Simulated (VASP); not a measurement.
Computed with PBE GGA, VASP's PBE PAW potentials (set 64) (plane waves; VASP).

Input for VASP

**KPOINTS**
```
Automatic
0
G
1 1 1
0 0 0
```

### INCAR
```
# general
SYSTEM     = GaSi63
PREC       = Normal
ENCUT      = 400
LREAL      = Auto
LASPH      = T
ISYM       = 0
NELECT     = 253.0

# electronic loop
EDIFF      = 1E-6
NELM       = 100
NELMIN     = 4
ALGO       = Fast
LMAXMIX    = 4

# smearing
ISMEAR     = 0
SIGMA      = 0.05

# functional
GGA        = PE

# spin
ISPIN      = 2
MAGMOM     = 64*0.0156
NUPDOWN    = 1

# output
LWAVE      = T
LCHARG     = F
LORBIT     = 11

# other
LHYPERFINE = T
```

**POSCAR**
```
GaSi63
1
   10.9370747000     0.0000000000     0.0000000000
    0.0000000000    10.9370747000     0.0000000000
    0.0000000000     0.0000000000    10.9370747000
Si Ga
63 1
Direct
  0.4997935523   0.9992920640   0.9998201411
  0.6254026894   0.1252529238   0.1251375509
  0.7499992651   0.2494432947   0.9997944483
  0.8757344927   0.3755964777   0.1250049816
  0.7499323186   0.9993970598   0.2499268179
  0.8758109829   0.1252096675   0.3752296709
  0.9998991929   0.9993435164   0.9997107603
  0.1252719486   0.1257755596   0.1254779771
  0.2500000182   0.2496204458   0.0000944182
  0.3756182228   0.3757251936   0.1257491692
  0.4999560544   0.4995200242   0.9997616330
  0.6249832011   0.6251133181   0.1255304817
  0.7496855637   0.7493834833   0.9999235600
  0.8750188741   0.8756355458   0.1254820538
  0.2501340752   0.9999973294   0.2500388940
  0.3756905570   0.1262657543   0.3757859414
  0.5007291202   0.2489075651   0.2491988962
  0.6282227241   0.3742048580   0.3733546315
  0.7509025406   0.4985795492   0.2487492019
  0.8749642109   0.6251299551   0.3754421459
  0.4999317808   0.9994163703   0.4997999122
  0.6247211751   0.1260117573   0.6248130122
  0.7507733105   0.2485539052   0.4988909031
  0.8750260192   0.3755017302   0.6249396030
  0.7495847328   0.9998515234   0.7495010092
  0.8750439271   0.1256826480   0.8753238833
  0.9997418642   0.4988530641   0.9999316034
  0.1247121454   0.6261515947   0.1251572699
  0.2500004760   0.7495646828   0.9998133126
  0.3748475117   0.8764213067   0.1250443848
  0.0001521102   0.2495621851   0.2498001497
  0.1254480333   0.3757063315   0.3756414460
  0.2496262366   0.4996302937   0.2494236273
  0.3724414898   0.6295426552   0.3731186397
  0.4995551429   0.7500496538   0.2490110166
  0.6249668342   0.8754655465   0.3754477897
  0.9997141900   0.9992044486   0.4994155104
  0.1245832316   0.1251525074   0.6256951211
  0.2492275172   0.2487731751   0.5002784073
  0.3718572708   0.3737277726   0.6294135998
  0.6283495704   0.6295045082   0.6293149529
  0.7502014617   0.7496947933   0.4999072435
  0.8755678548   0.8763304356   0.6259000982
  0.2500146453   0.9994305652   0.7497439068
  0.3748727242   0.1251360736   0.8761250209
  0.4992713257   0.2485073460   0.7505862149
  0.6248547465   0.3753646526   0.8753502927
  0.7502983491   0.4992566842   0.7501879417
  0.8757852868   0.6262794766   0.8760450409
  0.9997435693   0.7495538531   0.2500291264
  0.1245966959   0.8765481225   0.3751373583
  0.9999384902   0.4995324734   0.4997953198
  0.1252054301   0.6252074502   0.6251137071
  0.2489819238   0.7502652997   0.4992266233
  0.3751785816   0.8756022739   0.6251213761
  0.9998010668   0.2495662914   0.7498308339
  0.1243153245   0.3755357739   0.8764642062
  0.2484093063   0.4987173995   0.7511798007
  0.3750365018   0.6252344153   0.8754925855
  0.4999129040   0.7500326241   0.7504476479
  0.6255948570   0.8765076386   0.8760892664
  0.0000331253   0.7493694550   0.7494841315
  0.1252146036   0.8756036740   0.8752738158
  0.4989570509   0.4970659829   0.4991859124
```

POTCAR, in this order: Si Ga (PBE.64 set). Program: vasp_gam. Read from the step before: WAVECAR.

Output

**OUTCAR**
```
 ion  position               nearest neighbor table
   1  0.500  0.999  1.000-  61 2.35  30 2.36  45 2.36   2 2.38
   2  0.625  0.125  0.125-  17 2.35   3 2.36   5 2.37   1 2.38
   3  0.750  0.249  1.000-  26 2.36   2 2.36  47 2.37   4 2.38
   4  0.876  0.376  0.125-  19 2.35  27 2.35  31 2.37   3 2.38
   5  0.750  0.999  0.250-  14 2.36  36 2.36   2 2.37   6 2.38
   6  0.876  0.125  0.375-  23 2.35  37 2.36  31 2.36   5 2.38
   7  1.000  0.999  1.000-  63 2.36  14 2.36  26 2.37   8 2.38
   8  0.125  0.126  0.125-  31 2.36   9 2.36  15 2.37   7 2.38
   9  0.250  0.250  0.000-  45 2.36   8 2.36  57 2.37  10 2.38
  10  0.376  0.376  0.126-  33 2.36  11 2.36  17 2.37   9 2.38
  11  0.500  0.500  1.000-  47 2.36  10 2.36  59 2.37  12 2.38
  12  0.625  0.625  0.126-  35 2.36  13 2.37  19 2.37  11 2.38
  13  0.750  0.749  1.000-  49 2.36  12 2.37  61 2.37  14 2.38
  14  0.875  0.876  0.125-   5 2.36   7 2.36  50 2.37  13 2.38
  15  0.250  1.000  0.250-  30 2.36  51 2.36   8 2.37  16 2.38
  16  0.376  0.126  0.376-  39 2.36  17 2.36  21 2.37  15 2.38
  17  0.501  0.249  0.249-   2 2.35  16 2.36  10 2.37  18 2.38
  18  0.628  0.374  0.373-  19 2.35  23 2.36  17 2.38  64 2.39
  19  0.751  0.499  0.249-   4 2.35  18 2.35  12 2.37  20 2.38
  20  0.875  0.625  0.375-  42 2.36  50 2.37  52 2.37  19 2.38
  21  0.500  0.999  0.500-  36 2.36  55 2.36  16 2.37  22 2.38
  22  0.625  0.126  0.625-  46 2.36  23 2.37  25 2.37  21 2.38
  23  0.751  0.249  0.499-   6 2.35  18 2.36  22 2.37  24 2.38
  24  0.875  0.376  0.625-  48 2.36  52 2.36  56 2.37  23 2.38
...
```

OSZICAR:
```
       N       E                     dE             d eps       ncg     rms          rms(c)
DAV:   1    -0.348719327224E+03   -0.34872E+03   -0.20440E-05   824   0.116E-02    0.526E-03
RMM:   2    -0.348719325623E+03    0.16007E-05   -0.63155E-06   628   0.479E-03    0.181E-03
RMM:   3    -0.348719325487E+03    0.13650E-06   -0.38747E-06   557   0.270E-03    0.139E-03
RMM:   4    -0.348719325526E+03   -0.39156E-07   -0.48183E-07   401   0.139E-03
   1 F= -.34871933E+03 E0= -.34870427E+03  d E =-.301035E-01  mag=     1.0000
```

**OUTCAR**
```
------------------------ aborting loop because EDIFF is reached ----------------------------------------
  FORCE on cell =-STRESS in cart. coord.  units (eV):
  Direction    XX          YY          ZZ          XY          YZ          ZX
  --------------------------------------------------------------------------------------
  Total      -10.8201211    -11.3685918    -10.9410068     -3.4392149     -1.1218080     -6.4774395
  in kB      -13.2507106    -13.9223876    -13.3987515     -4.2117867     -1.3738066     -7.9325060
  external PRESSURE =     -13.5239499 kB  Pullay stress =       0.0000000 kB
  volume of cell :     1308.29
      direct lattice vectors                 reciprocal lattice vectors
    10.937074700  0.000000000  0.000000000     0.091432127  0.000000000  0.000000000
     0.000000000 10.937074700  0.000000000     0.000000000  0.091432127  0.000000000
     0.000000000  0.000000000 10.937074700     0.000000000  0.000000000  0.091432127
 POSITION                                       TOTAL-FORCE (eV/Angst)
 -----------------------------------------------------------------------------------
      5.46628     10.92933     10.93511        -0.002215      0.002688     -0.003166
      6.84008      1.36990      1.36864         0.006813     -0.000384      0.003228
      8.20280      2.72818     10.93483        -0.004844      0.007922     -0.006882
      9.57797      4.10793      1.36719         0.007120     -0.004278     -0.001027
      8.20207     10.93048      2.73347        -0.000169      0.001187     -0.005257
      9.57881      1.36943      4.10391         0.003795     -0.002245      0.005341
     10.93597     10.92989     10.93391        -0.000428      0.003797      0.000776
      1.37011      1.37562      1.37236        -0.002565     -0.007635      0.000232
      2.73427      2.73012      0.00103         0.002264      0.005178     -0.001792
      4.10816      4.10933      1.37533         0.005093     -0.001513      0.012392
      5.46806      5.46329     10.93447         0.000910      0.000731     -0.004521
      6.83549      6.83691      1.37294        -0.001676     -0.000979      0.005594
      8.19937      8.19606     10.93624        -0.001542      0.004235      0.002082
      9.57015      9.57689      1.37241         0.007740      0.002544     -0.000203
      2.73574     10.93705      2.73469         0.001991      0.001563      0.000088
      4.10896      1.38098      4.11000         0.004235     -0.002772      0.000027
      5.47651      2.72232      2.72551        -0.002420      0.002704     -0.001632
      6.87092      4.09271      4.08341         0.009618     -0.015652     -0.005576
      8.21268      5.45300      2.72059         0.000852      0.002600     -0.006033
      9.56955      6.83709      4.10624         0.002423     -0.001825     -0.000288
      5.46779     10.93069      5.46635        -0.000800      0.001521     -0.001522
      6.83262      1.37820      6.83363         0.002415      0.003226      0.000706
      8.21126      2.71845      5.45641        -0.000442      0.000041     -0.006587
      9.57022      4.10689      6.83501        -0.006995     -0.003185      0.001136
      8.19826     10.93545      8.19735        -0.001314      0.004919      0.000717
      9.57042      1.37460      9.57348         0.005802     -0.007058      0.011815
     10.93425      5.45599     10.93633        -0.000596      0.013508     -0.002328
      1.36399      6.84827      1.36885         0.004204      0.000225      0.009936
      2.73427      8.19804     10.93503        -0.000171     -0.000442     -0.005308
      4.09974      9.58549      1.36762         0.004186     -0.003980      0.006071
      0.00166      2.72948      2.73208         0.002989      0.003053     -0.000557
      1.37203      4.10913      4.10842         0.008105     -0.004364      0.005846
      2.73018      5.46449      2.72796         0.003960      0.006735      0.007333
      4.07342      6.88536      4.08083         0.007819     -0.005329      0.013965
      5.46367      8.20335      2.72345        -0.003648     -0.001037     -0.003039
      6.83531      9.57503      4.10630        -0.000733     -0.004490     -0.004633
     10.93395     10.92837      5.46214         0.002235      0.006735     -0.001208
      1.36258      1.36880      6.84327        -0.000979     -0.000102      0.010402
      2.72582      2.72085      5.47158         0.002423      0.012109      0.001883
      4.06703      4.08749      6.88394         0.007043     -0.007515      0.001974
      6.87231      6.88494      6.88286        -0.012234     -0.013946     -0.016188
      8.20501      8.19947      5.46752        -0.005199     -0.000856     -0.006317
      9.57615      9.58449      6.84552        -0.001672     -0.003569      0.000799
      2.73443     10.93085      8.20001        -0.004886      0.002362     -0.000638
      4.10001      1.36862      9.58224         0.002634     -0.000853      0.003074
      5.46057      2.71794      8.20922        -0.005146      0.007231     -0.006521
      6.83408      4.10539      9.57377         0.001347     -0.001672     -0.005689
      8.20607      5.46041      8.20486        -0.011469      0.007745     -0.009535
      9.57853      6.84967      9.58137        -0.005575     -0.006258      0.000804
     10.93427      8.19793      2.73459        -0.002532     -0.000246     -0.003622
      1.36272      9.58687      4.10291         0.000773     -0.001348      0.009934
     10.93640      5.46342      5.46630        -0.002960     -0.000967     -0.001276
      1.36938      6.83794      6.83692         0.004502     -0.002747      0.003306
      2.72313      8.20571      5.46008        -0.003307      0.004038      0.000116
      4.10336      9.57653      6.83700        -0.006703     -0.005473      0.003124
     10.93490      2.72953      8.20096        -0.005692      0.006291     -0.002364
      1.35965      4.10726      9.58595        -0.001668     -0.006117      0.006280
      2.71687      5.45451      8.21571         0.001768      0.006044     -0.004169
      4.10180      6.83824      9.57533         0.000174     -0.002919     -0.000811
      5.46758      8.20316      8.20770        -0.007224     -0.005735     -0.008250
      6.84218      9.58643      9.58185        -0.004466     -0.006952      0.000237
      0.00036      8.19591      8.19716         0.002451      0.003090      0.003371
      1.36948      9.57654      9.57294        -0.001851      0.003002      0.010722
      5.45713      5.43645      5.45963        -0.003564      0.007419     -0.016370
 -----------------------------------------------------------------------------------
    total drift:                               -0.001096      0.109094      0.053045
  FREE ENERGIE OF THE ION-ELECTRON SYSTEM (eV)
  ---------------------------------------------------
  free  energy   TOTEN  =      -348.7193255260 eV

  energy  without entropy=     -348.6892220492  energy(sigma->0) =     -348.70427379

 total charge

# of ion       s       p       d       tot
------------------------------------------
    1        0.741   0.938   0.000   1.679
    2        0.741   0.935   0.000   1.676
    3        0.739   0.935   0.000   1.674
    4        0.740   0.940   0.000   1.680
    5        0.739   0.935   0.000   1.674
    6        0.740   0.938   0.000   1.678
    7        0.739   0.934   0.000   1.673
    8        0.740   0.935   0.000   1.674
    9        0.739   0.935   0.000   1.674
   10        0.739   0.935   0.000   1.674
   11        0.739   0.938   0.000   1.676
   12        0.739   0.935   0.000   1.674
   13        0.739   0.935   0.000   1.674
   14        0.740   0.934   0.000   1.674
   15        0.739   0.934   0.000   1.674
   16        0.739   0.935   0.000   1.674
   17        0.741   0.932   0.000   1.673
   18        0.747   0.940   0.000   1.686
   19        0.739   0.938   0.000   1.678
   20        0.739   0.935   0.000   1.674
...
```
(Selected blocks of OUTCAR.)

File OUTCAR:
```
 val. band max:        5.6433684211   @ k =   0.0000   0.0000   0.0000

 cond. band min:       5.6966086736   @ k =   0.0000   0.0000   0.0000


 Fermi energy:         5.6929526249

 spin component 1

 k-point     1 :       0.0000    0.0000    0.0000
  band No.  band energies     occupation
      1      -6.2342      1.00000
      2      -5.2035      1.00000
      3      -5.2032      1.00000
      4      -5.1912      1.00000
      5      -5.1838      1.00000
      6      -5.1789      1.00000
      7      -5.0647      1.00000
      8      -4.2703      1.00000
      9      -4.2697      1.00000
     10      -4.2605      1.00000
     11      -4.2566      1.00000
     12      -4.2543      1.00000
     13      -4.2501      1.00000
     14      -4.2460      1.00000
     15      -4.2435      1.00000
     16      -4.2330      1.00000
     17      -4.2203      1.00000
     18      -4.2128      1.00000
     19      -4.1079      1.00000
     20      -3.9772      1.00000
     21      -3.9589      1.00000
     22      -3.9491      1.00000
     23      -3.6490      1.00000
     24      -2.2102      1.00000
     25      -2.1978      1.00000
     26      -2.1891      1.00000
     27      -2.1708      1.00000
     28      -2.1629      1.00000
     29      -2.1480      1.00000
     30      -2.0628      1.00000
     31      -2.0598      1.00000
     32      -2.0560      1.00000
     33      -2.0442      1.00000
     34      -2.0363      1.00000
     35      -2.0253      1.00000
     36      -2.0210      1.00000
     37      -2.0080      1.00000
     38      -1.9653      1.00000
     39      -1.9475      1.00000
     40      -1.9383      1.00000
     41      -1.5543      1.00000
     42      -1.2913      1.00000
     43      -1.2768      1.00000
     44      -1.2469      1.00000
     45      -1.1607      1.00000
     46       0.0904      1.00000
     47       0.0923      1.00000
     48       0.1037      1.00000
     49       0.1131      1.00000
...
```

The cell is charged, with a uniform compensating background.  The supercell is sampled at Γ alone, which is coarse: total energies, pressure and levels can be off, energies of defects by several tenths of an eV.

The cell is a supercell with a defect, built from Si (diamond): Ga_Si, charge +2. Ga is a shallow acceptor in silicon, so this charge is hypothetical: it puts three holes in the valence band rather than in deep levels of the defect. The printed "val. band max" and "cond. band min" are therefore both valence states, and their distance isn't silicon's band gap. The total moment was held at 1 μB.
